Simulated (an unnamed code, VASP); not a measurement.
# Cross-check of Mo2C between VASP and the unnamed code

Aim: how closely do two programs agree when they are given the same cell, functional and k mesh? The cell is taken from a series of runs on this material, whose earlier steps may have relaxed, scaled, displaced or heated it; both programs get it as it stands.

Main program and level: unnamed code; plane waves, with VASP 6.6.1 beside it; PBEsol.

## 1. Starting point

The cell holds 3 atoms: 1 C and 2 Mo. Cell: a = 3.049 Å, b = 2.982 Å, c = 28.600 Å, α = 90.0°, β = 90.0°, γ = 120.7°. Vacuum lies along c.

Structure file:

```cif
data_structure
_symmetry_space_group_name_H-M 'P 1'
_symmetry_Int_Tables_number 1
_cell_length_a 3.0487
_cell_length_b 2.9823
_cell_length_c 28.6000
_cell_angle_alpha 90.000
_cell_angle_beta 90.000
_cell_angle_gamma 120.739
_cell_volume 223.51
loop_
_atom_site_label
_atom_site_type_symbol
_atom_site_fract_x
_atom_site_fract_y
_atom_site_fract_z
_atom_site_occupancy
C1 C 0.00000 0.00000 0.34965 1
Mo2 Mo 0.33301 0.66601 0.38921 1
Mo3 Mo 0.66699 0.33399 0.31009 1
```

## 2. VASP: zone-centre phonons, PBEsol

Second derivatives magnify differences that forces hide, and they need a tight electronic threshold.

Lines of VASP's logs that name or quote its potential files are left out.

The input, INCAR:

```
SYSTEM = Mo2C
PREC = Accurate
ENCUT = 600
EDIFF = 1E-08
NELM = 120
ISMEAR = 1
SIGMA = 0.2
LREAL = .FALSE.
ALGO = Normal
GGA = PS
NBANDS = 22
LASPH = .TRUE.
LORBIT = 11
LWAVE = .FALSE.
LCHARG = .FALSE.
ISIF = 2
IBRION = 8
GGA_COMPAT = .FALSE.
NELMDL = -8
KPAR = 2
```

The input, POSCAR:

```
Mo2C
1.0
    3.0486958949      0.0000000000      0.0000000000
   -1.5243479474      2.5633476634      0.0000000000
    0.0000000000      0.0000000000     28.6000000000
C Mo
1 2
Direct
    0.0000000000      0.0000000000      0.3496503497
    0.3330056021      0.6660112042      0.3892134346
    0.6669943979      0.3339887958      0.3100872648
```

The input, KPOINTS:

```
Automatic mesh
0
Gamma
18 18 1
0 0 0
```

PAW data sets: C and Mo_sv (PBE family, release 64).

The run is started by

```console
mpirun -np 2 vasp_std
```

Numbers of over 12 decimals in the logs are rounded to 6 here.

What it wrote:

```text
[banner, memory and clock lines left out]
running    2 mpi-ranks, on    1 nodes
 distrk:  each k-point on    1 cores,    2 groups
 distr:  one band on    1 cores,    1 groups

 POSCAR found type information on POSCAR C Mo
 POSCAR found :  2 types and       3 ions
|                                                                             |
|               ----> ADVICE to this user running VASP <----                  |
|                                                                             |
|     You enforced a specific xc type in the INCAR file but a different       |
|     [... a line on the potential file left out ...]
|     I HOPE YOU KNOW WHAT YOU ARE DOING!                                     |
|                                                                             |

 LDA part: xc-table for (Slater+PW92), standard interpolation
 POSCAR, INCAR and KPOINTS ok, starting setup
 FFT: planning ... GRIDC
 FFT: planning ... GRID_SOFT
 FFT: planning ... GRID
 WAVECAR not read
 entering main loop
       N       E                     dE             d eps       ncg     rms          rms(c)
DAV:   1     0.281570972932E+03    0.28157E+03   -0.19141E+04  5420   0.130E+03
DAV:   2    -0.196988229841E+02   -0.30127E+03   -0.29046E+03  5276   0.334E+02
DAV:   3    -0.353875055416E+02   -0.15689E+02   -0.14994E+02  5000   0.679E+01
DAV:   4    -0.359354852431E+02   -0.54798E+00   -0.53728E+00  5148   0.115E+01
DAV:   5    -0.359515468676E+02   -0.16062E-01   -0.16032E-01  4950   0.173E+00
DAV:   6    -0.359522927856E+02   -0.74592E-03   -0.74576E-03  5468   0.311E-01
DAV:   7    -0.359522999771E+02   -0.71915E-05   -0.71906E-05  5024   0.321E-02
DAV:   8    -0.359523001157E+02   -0.13861E-06   -0.13874E-06  5466   0.421E-03    0.373E+01
DAV:   9    -0.308451975129E+02    0.51071E+01   -0.27630E+01  4388   0.340E+01    0.690E+00
DAV:  10    -0.306748760211E+02    0.17032E+00   -0.11758E+00  4670   0.814E+00    0.468E+00
DAV:  11    -0.306293278508E+02    0.45548E-01   -0.18971E-01  4922   0.241E+00    0.467E-01
DAV:  12    -0.306253730977E+02    0.39548E-02   -0.17972E-02  4824   0.701E-01    0.207E-01
DAV:  13    -0.306251737769E+02    0.19932E-03   -0.19446E-03  5026   0.339E-01    0.875E-02
DAV:  14    -0.306254614823E+02   -0.28771E-03   -0.18787E-04  5268   0.635E-02    0.447E-02
[...]
DAV:  21    -0.306268988381E+02   -0.60799E-05   -0.69850E-08  4348   0.919E-04    0.619E-04
DAV:  22    -0.306269131607E+02   -0.14323E-04   -0.87073E-07  3876   0.156E-03    0.367E-04
DAV:  23    -0.306269185047E+02   -0.53440E-05   -0.18995E-07  3954   0.884E-04    0.310E-04
DAV:  24    -0.306269206766E+02   -0.21719E-05   -0.69815E-08  3974   0.575E-04    0.651E-05
DAV:  25    -0.306269211939E+02   -0.51728E-06   -0.98393E-09  3392   0.206E-04    0.246E-05
DAV:  26    -0.306269213353E+02   -0.14135E-06   -0.23827E-09  3186   0.114E-04    0.174E-05
DAV:  27    -0.306269213666E+02   -0.31349E-07   -0.28251E-10  3060   0.668E-05    0.686E-06
DAV:  28    -0.306269213695E+02   -0.28276E-08    0.27982E-10  2992   0.440E-05
   1 F= -.30626921E+02 E0= -.30626240E+02  d E =-.204420E-02
 Linear response reoptimize wavefunctions to high precision
DAV:   1    -0.306269213685E+02    0.93223E-09    0.41927E-10  3202   0.227E-05
DAV:   2    -0.306269213685E+02   -0.21828E-10    0.46060E-10  2848   0.915E-06
 Linear response DOF=           6
 Linear response progress:
  Degree of freedom:   1/  6
       N       E                     dE             d eps       ncg     rms          rms(c)
RMM:   1    -0.127168064169E+00   -0.12717E+00    0.14176E-02  8671   0.186E+00
RMM:   2    -0.116096968756E+00    0.11071E-01   -0.12725E-02  6185   0.464E-01    0.303E-01
RMM:   3    -0.116471843497E+00   -0.37487E-03   -0.17277E-03  6210   0.190E-01    0.163E-01
RMM:   4    -0.117355539495E+00   -0.88370E-03   -0.80581E-04  6355   0.136E-01    0.198E-02
RMM:   5    -0.117228914364E+00    0.12663E-03   -0.48300E-05  6583   0.377E-02    0.476E-03
RMM:   6    -0.117223147825E+00    0.57665E-05   -0.55316E-06  7431   0.927E-03    0.193E-03
RMM:   7    -0.117216179124E+00    0.69687E-05   -0.37425E-07  6479   0.249E-03    0.391E-04
RMM:   8    -0.117221313455E+00   -0.51343E-05   -0.56312E-08  7224   0.936E-04    0.162E-04
RMM:   9    -0.117221726422E+00   -0.41297E-06    0.66856E-09  7365   0.285E-04    0.223E-05
[...]
RMM:  13    -0.117221942049E+00    0.84174E-08    0.67038E-09  6329   0.789E-06    0.217E-07
 first order change of Fermi-energy   0.12034E-03
 force on displaced ion       1 direction 1 : -15.837   0.000   0.000
 Linear response progress:
  Degree of freedom:   2/  6
       N       E                     dE             d eps       ncg     rms          rms(c)
RMM:   1    -0.127583256788E+00   -0.12758E+00    0.11659E-02  8681   0.188E+00
RMM:   2    -0.116430809709E+00    0.11152E-01   -0.12933E-02  6147   0.472E-01    0.313E-01
RMM:   3    -0.116813715703E+00   -0.38291E-03   -0.17808E-03  6202   0.191E-01    0.172E-01
RMM:   4    -0.118407185475E+00   -0.15935E-02   -0.15173E-03  6193   0.184E-01    0.165E-01
RMM:   5    -0.117685859987E+00    0.72133E-03   -0.45380E-04  5992   0.112E-01    0.177E-02
RMM:   6    -0.117564344395E+00    0.12152E-03   -0.39838E-05  6665   0.321E-02    0.545E-03
RMM:   7    -0.117568123007E+00   -0.37786E-05   -0.42768E-06  7360   0.782E-03    0.327E-03
[...]
RMM:  13    -0.141539736082E+00    0.23804E-07    0.69071E-09  6508   0.595E-05    0.142E-05
RMM:  14    -0.141539730775E+00    0.53070E-08    0.28378E-09  6615   0.361E-05    0.930E-06
 first order change of Fermi-energy   0.27682E-02
 force on displaced ion       1 direction 3 :  -0.000  -1.343 -17.492
 Linear response progress:
  Degree of freedom:   4/  6
       N       E                     dE             d eps       ncg     rms          rms(c)
RMM:   1    -0.762912922505E+00   -0.76291E+00    0.37305E+00  7385   0.208E+01
RMM:   2    -0.555317795816E+00    0.20760E+00   -0.30732E-01 10467   0.398E+00    0.216E-01
RMM:   3    -0.554295831961E+00    0.10220E-02   -0.11116E-02 14593   0.612E-01    0.127E-01
RMM:   4    -0.552960280387E+00    0.13356E-02   -0.17319E-03 15639   0.223E-01    0.383E-02
RMM:   5    -0.552873258981E+00    0.87021E-04   -0.29497E-04 16626   0.768E-02    0.187E-02
RMM:   6    -0.552904637898E+00   -0.31379E-04   -0.96342E-05 15019   0.336E-02    0.987E-03
RMM:   7    -0.552996505788E+00   -0.91868E-04   -0.23609E-05 14303   0.191E-02    0.286E-03
RMM:   8    -0.553074785722E+00   -0.78280E-04   -0.15318E-05 14377   0.107E-02    0.998E-04
RMM:   9    -0.553078861813E+00   -0.40761E-05   -0.60839E-06 15942   0.458E-03    0.267E-04
RMM:  10    -0.553078890187E+00   -0.28374E-07   -0.46568E-06 16996   0.239E-03    0.143E-04
RMM:  11    -0.553078171028E+00    0.71916E-06   -0.27763E-06 15974   0.142E-03    0.630E-05
RMM:  12    -0.553078770156E+00   -0.59913E-06   -0.18703E-06 15500   0.917E-04    0.407E-05
RMM:  13    -0.553079933568E+00   -0.11634E-05   -0.13271E-06 15633   0.616E-04    0.217E-05
RMM:  14    -0.553080564821E+00   -0.63125E-06   -0.66080E-07 15787   0.398E-04    0.102E-05
[...]
RMM:  18    -0.553080805182E+00    0.58452E-07   -0.19252E-07 14376   0.843E-05    0.200E-05
RMM:  19    -0.553081060796E+00   -0.25561E-06   -0.12644E-07 14036   0.750E-05    0.102E-05
RMM:  20    -0.553081187495E+00   -0.12670E-06   -0.10005E-07 15735   0.552E-05    0.506E-06
RMM:  21    -0.553081208807E+00   -0.21312E-07   -0.91355E-08 16930   0.386E-05    0.492E-06
RMM:  22    -0.553081240965E+00   -0.32158E-07   -0.94962E-08 15696   0.314E-05    0.441E-06
RMM:  23    -0.553081279416E+00   -0.38451E-07   -0.66218E-08 15954   0.283E-05    0.196E-06
RMM:  24    -0.553081387426E+00   -0.10801E-06   -0.65124E-08 18510   0.304E-05    0.485E-06
RMM:  25    -0.553081396593E+00   -0.91669E-08   -0.56174E-08 15765   0.220E-05    0.513E-06
 first order change of Fermi-energy  -0.54705E-03
 force on displaced ion       2 direction 1 :  -8.136   0.025   0.003
 Linear response progress:
  Degree of freedom:   5/  6
       N       E                     dE             d eps       ncg     rms          rms(c)
RMM:   1    -0.758860896150E+00   -0.75886E+00    0.37649E+00  4101   0.208E+01
RMM:   2    -0.551402810856E+00    0.20746E+00   -0.30876E-01  5829   0.399E+00    0.224E-01
RMM:   3    -0.550262282906E+00    0.11405E-02   -0.11184E-02  8000   0.623E-01    0.132E-01
RMM:   4    -0.548904919310E+00    0.13574E-02   -0.17386E-03  8562   0.228E-01    0.534E-02
RMM:   5    -0.548970296343E+00   -0.65377E-04   -0.53064E-04  7788   0.108E-01    0.827E-02
RMM:   6    -0.548797027540E+00    0.17327E-03   -0.16529E-04  7287   0.639E-02    0.712E-03
RMM:   7    -0.548891671365E+00   -0.94644E-04   -0.25599E-05  8552   0.238E-02    0.290E-03
RMM:   8    -0.548924120571E+00   -0.32449E-04   -0.11129E-05  8448   0.769E-03    0.185E-03
RMM:   9    -0.548974588908E+00   -0.50468E-04   -0.57349E-06  7517   0.518E-03    0.588E-04
RMM:  10    -0.548967593993E+00    0.69949E-05   -0.33201E-06  8104   0.231E-03    0.219E-04
RMM:  11    -0.548966237132E+00    0.13569E-05   -0.25733E-06  9206   0.122E-03    0.859E-05
RMM:  12    -0.548966709023E+00   -0.47189E-06   -0.14342E-06  8605   0.698E-04    0.515E-05
RMM:  13    -0.548967376541E+00   -0.66752E-06   -0.80670E-07  8442   0.440E-04    0.282E-05
RMM:  14    -0.548968435628E+00   -0.10591E-05   -0.40383E-07  8141   0.306E-04    0.150E-05
RMM:  15    -0.548968451422E+00   -0.15794E-07   -0.27504E-07  9251   0.176E-04    0.599E-06
RMM:  16    -0.548968719199E+00   -0.26778E-06   -0.15920E-07  7937   0.127E-04    0.781E-06
RMM:  17    -0.548968574081E+00    0.14512E-06   -0.11919E-07  7832   0.808E-05    0.181E-06
RMM:  18    -0.548968605228E+00   -0.31147E-07   -0.83414E-08  8563   0.540E-05    0.115E-06
RMM:  19    -0.548968595696E+00    0.95318E-08   -0.59358E-08  7837   0.386E-05    0.119E-06
 first order change of Fermi-energy  -0.58744E-01
 force on displaced ion       2 direction 2 :  -0.000 -10.281  -0.125
 Linear response progress:
  Degree of freedom:   6/  6
       N       E                     dE             d eps       ncg     rms          rms(c)
RMM:   1    -0.997394318414E+00   -0.99739E+00    0.38649E+00  4144   0.210E+01
RMM:   2    -0.786337966353E+00    0.21106E+00   -0.32879E-01  5769   0.408E+00    0.570E-01
RMM:   3    -0.786770256187E+00   -0.43229E-03   -0.72118E-03  7483   0.584E-01    0.344E-01
RMM:   4    -0.793382406256E+00   -0.66122E-02   -0.10773E-02  7567   0.488E-01    0.572E-01
RMM:   5    -0.785316316490E+00    0.80661E-02   -0.35515E-03  6255   0.294E-01    0.516E-02
RMM:   6    -0.785366038301E+00   -0.49722E-04   -0.38470E-04  7600   0.868E-02    0.191E-02
RMM:   7    -0.785419215085E+00   -0.53177E-04   -0.64871E-05  8216   0.300E-02    0.651E-03
RMM:   8    -0.785463737605E+00   -0.44523E-04   -0.38762E-06  8169   0.124E-02    0.246E-03
RMM:   9    -0.785483588234E+00   -0.19851E-04    0.35306E-08  8506   0.613E-03    0.803E-04
RMM:  10    -0.785480795716E+00    0.27925E-05   -0.16019E-06  8549   0.252E-03    0.462E-04
RMM:  11    -0.785479852950E+00    0.94277E-06    0.62237E-08  7909   0.128E-03    0.139E-04
RMM:  12    -0.785481519612E+00   -0.16667E-05    0.11641E-07  7925   0.828E-04    0.139E-04
RMM:  13    -0.785481283138E+00    0.23647E-06    0.61441E-08  7789   0.495E-04    0.528E-05
RMM:  14    -0.785482301778E+00   -0.10186E-05   -0.77462E-08  8086   0.360E-04    0.400E-05
RMM:  15    -0.785482938154E+00   -0.63638E-06    0.15201E-08  8485   0.228E-04    0.217E-05
RMM:  16    -0.785482898494E+00    0.39660E-07    0.38999E-09  8404   0.128E-04    0.857E-06
RMM:  17    -0.785482898167E+00    0.32647E-09   -0.20933E-08  8407   0.855E-05    0.809E-06
 first order change of Fermi-energy  -0.71201E+00
 force on displaced ion       2 direction 3 :  -0.000  -0.101 -15.169
 Linear response finished
```

OUTCAR, selected parts (step 2):

```text
ion  position               nearest neighbor table
   1  0.000  0.000  0.350-   3 2.05   2 2.05   3 2.08   2 2.08   3 2.08   2 2.08
   2  0.333  0.666  0.389-   1 2.05   1 2.08   1 2.08   3 2.84   3 2.86   3 2.86
   3  0.667  0.334  0.310-   1 2.05   1 2.08   1 2.08   2 2.84   2 2.86   2 2.86

  LATTYP: Found a base centered orthorhombic cell.
 ALAT       =     3.0486958949
 B/A-ratio  =     1.6816027257
 C/A-ratio  =     9.3810602913

 Subroutine GETGRP returns: Found  4 space group operations
 (whereof  2 operations were pure point group operations)

The static configuration has the point symmetry C_1h.
 The point group associated with its full space group is C_2h.

 Found     91 irreducible k-points:

   k-points           NKPTS =     91   k-points in BZ     NKDIM =     91   number of bands    NBANDS=     22

   dimension x,y,z NGX =    24 NGY =   24 NGZ =  240
   dimension x,y,z NGXF=    48 NGYF=   48 NGZF=  480

   ENCUT  =  600.0 eV  44.10 Ry    6.64 a.u.   6.09  5.96 57.12*2*pi/ulx,y,z

   NELECT =      32.0000    total number of electrons

 k-points in reciprocal lattice and weights: Automatic mesh
   0.00000000  0.00000000  0.00000000       0.003
   0.05555556  0.00000000  0.00000000       0.012
   0.11111111  0.00000000  0.00000000       0.012
   0.16666667  0.00000000  0.00000000       0.012
   0.22222222  0.00000000  0.00000000       0.012
   0.27777778  0.00000000  0.00000000       0.012
   0.33333333  0.00000000  0.00000000       0.012
   0.38888889  0.00000000  0.00000000       0.012
   0.44444444  0.00000000  0.00000000       0.012
[...]
0.11111111  0.44444444  0.00000000       0.006
   0.00000000  0.50000000  0.00000000       0.003

 average (electrostatic) potential at core
       1 -57.8044       2 -83.7792       3 -83.7792

  Total       -1.8174431      0.3284181      0.0391586      0.0000000     -0.0028168     -0.0000000
  in kB      -13.0281799      2.3542358      0.2807050      0.0000000     -0.0201917     -0.0000000
  external PRESSURE =      -3.4644130 kB  Pullay stress =       0.0000000 kB

  energy-cutoff  :      600.00
  volume of cell :      223.51
      direct lattice vectors                 reciprocal lattice vectors
     3.048695895  0.000000000  0.000000000     0.328009101  0.195057427  0.000000000
    -1.524347947  2.563347663  0.000000000     0.000000000  0.390114854  0.000000000
     0.000000000  0.000000000 28.600000000     0.000000000  0.000000000  0.034965035

 POSITION                                       TOTAL-FORCE (eV/Angst)
 -----------------------------------------------------------------------------------
      0.00000      0.00000     10.00000         0.000000      0.000000      0.000000
      0.00000      1.70722     11.13150        -0.000000     -0.001353      0.037491
      1.52435      0.85613      8.86850         0.000000      0.001353     -0.037491
 -----------------------------------------------------------------------------------
    total drift:                                0.000000     -0.000000     -0.000036

 Eigenvectors and eigenvalues of the dynamical matrix
 ----------------------------------------------------

   1 f  =   20.579647 THz   129.305735 2PiTHz  686.463128 cm-1    85.110542 meV
             X         Y         Z           dx          dy          dz
      0.000000  0.000000 10.000000     0.000000    0.816861    0.523335
      0.000000  1.707218 11.131504    -0.000000   -0.144489   -0.092481
      1.524348  0.856129  8.868496    -0.000000   -0.144489   -0.092481

   2 f  =   18.964211 THz   119.155649 2PiTHz  632.577974 cm-1    78.429638 meV
             X         Y         Z           dx          dy          dz
      0.000000  0.000000 10.000000     0.000000    0.523313   -0.816795
      0.000000  1.707218 11.131504    -0.000000   -0.092541    0.144674
      1.524348  0.856129  8.868496    -0.000000   -0.092541    0.144674

   3 f  =   18.504317 THz   116.266050 2PiTHz  617.237562 cm-1    76.527670 meV
             X         Y         Z           dx          dy          dz
      0.000000  0.000000 10.000000     0.970117   -0.000000    0.000000
      0.000000  1.707218 11.131504    -0.171569    0.000000   -0.000000
      1.524348  0.856129  8.868496    -0.171569    0.000000   -0.000000

   4 f  =    7.418429 THz    46.611364 2PiTHz  247.452153 cm-1    30.680143 meV
             X         Y         Z           dx          dy          dz
      0.000000  0.000000 10.000000    -0.000000    0.000000   -0.000000
      0.000000  1.707218 11.131504    -0.000000   -0.029638    0.706485
      1.524348  0.856129  8.868496     0.000000    0.029638   -0.706485

   5 f  =    5.337634 THz    33.537343 2PiTHz  178.044303 cm-1    22.074670 meV
             X         Y         Z           dx          dy          dz
      0.000000  0.000000 10.000000    -0.000000   -0.000000    0.000000
      0.000000  1.707218 11.131504     0.000000    0.706485    0.029638
      1.524348  0.856129  8.868496    -0.000000   -0.706485   -0.029638

   6 f  =    4.614535 THz    28.993978 2PiTHz  153.924317 cm-1    19.084174 meV
             X         Y         Z           dx          dy          dz
      0.000000  0.000000 10.000000    -0.000000   -0.000000   -0.000000
      0.000000  1.707218 11.131504    -0.707107    0.000000    0.000000
      1.524348  0.856129  8.868496     0.707107   -0.000000   -0.000000

   7 f  =    0.000000 THz     0.000002 2PiTHz    0.000009 cm-1     0.000001 meV
             X         Y         Z           dx          dy          dz
      0.000000  0.000000 10.000000    -0.000000   -0.236449    0.054779
      0.000000  1.707218 11.131504    -0.000000   -0.668264    0.154818
      1.524348  0.856129  8.868496    -0.000000   -0.668264    0.154818

   8 f/i=    0.001445 THz     0.009079 2PiTHz    0.048199 cm-1     0.005976 meV
             X         Y         Z           dx          dy          dz
      0.000000  0.000000 10.000000     0.242636   -0.000000   -0.000000
      0.000000  1.707218 11.131504     0.685977   -0.000000   -0.000000
      1.524348  0.856129  8.868496     0.685977   -0.000000   -0.000000

   9 f/i=    0.005508 THz     0.034611 2PiTHz    0.183742 cm-1     0.022781 meV
             X         Y         Z           dx          dy          dz
      0.000000  0.000000 10.000000    -0.000000   -0.054532   -0.236571
      0.000000  1.707218 11.131504    -0.000000   -0.154862   -0.668243
      1.524348  0.856129  8.868496    -0.000000   -0.154862   -0.668243

 ELASTIC MODULI CONTR FROM IONIC RELAXATION (kBar)
 Direction    XX          YY          ZZ          XY          YZ          ZX
 --------------------------------------------------------------------------------
 XX        -335.4743   -321.2856   -361.1871     -0.0000    -21.5015     -0.0000
 YY        -321.2856   -308.7209   -348.6392     -0.0000     -9.0230     -0.0000
 ZZ        -361.1871   -348.6392   -396.1409     -0.0000      7.6798      0.0000
 XY          -0.0000     -0.0000     -0.0000     -9.3331     -0.0000    -36.0866
 YZ         -21.5015     -9.0230      7.6798     -0.0000   -132.1085     -0.0000
 ZX          -0.0000     -0.0000      0.0000    -36.0866     -0.0000   -139.5287
 --------------------------------------------------------------------------------
```

(Part 1 of 2 ends here.)

[Lines on the potential files, build, host, timing and source positions are cut from VASP's logs without a mark.]

[Logs are printed without paths, hosts, clocks, repeated set-up lines and the standing remarks that a program may print on its own settings, such as how far it seeks lower states.]

[Hosts, paths, dates, database ids (printed as entryN), source tags and the programs' standing remarks are cut or masked in the printed files.]

[VASP runs that did not converge can be left out without a line of their own.]
